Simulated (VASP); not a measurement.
Band gaps of PbSe (rock salt) from VASP (PAW), without and with spin-orbit coupling. Semilocal levels are at their own relaxed cell, hybrids and mBJ at PBE's; 0.00 means no gap at that level. Gaps are given as magnitudes, even where spin-orbit coupling inverts the band edges at L, and the shift is the difference of these magnitudes.  Unless said otherwise, spin-orbit coupling is left out, though it shifts the bands of the heavy elements here.

The cell of the LDA run:

```yaml
crystal:
  lattice:
    - [0.00000, 3.02147, 3.02147]
    - [3.02147, 0.00000, 3.02147]
    - [3.02147, 3.02147, 0.00000]
  atoms:
    - { symbol: Pb, position: [0.00000, 0.00000, 0.00000] }
    - { symbol: Se, position: [0.50000, 0.50000, 0.50000] }
```

| level | gap without SOC (eV) | gap with SOC (eV) | shift (eV) |
|---|---|---|---|
| LDA | 0.03 | 0.35 | +0.32 |
| PBEsol | 0.17 | … | … |
| r2SCAN | 0.67 | … | … |

Question: Fill in the missing entries.

Answer: 
- r2SCAN, gap with SOC (eV): 0.24
- r2SCAN, shift (eV): -0.43
- PBEsol, gap with SOC (eV): 0.21
- PBEsol, shift (eV): +0.04

Spin-orbit coupling pushes the two band edges at L towards each other. In r2SCAN the gap is wide enough to survive and only shrinks. In LDA and PBEsol the edges cross, and the gap with spin-orbit coupling is an inverted one, so the positive shifts don't mean that the normal gap widens.

Only levels that ran to the end are used. Left out are those held back, those with too coarse a band path, GW runs whose mesh misses a band edge, hybrids' fits of cells that aren't cubic and levels without matching references; a question may draw on a part of the rest.

The compound is PbSe in the rock salt structure.
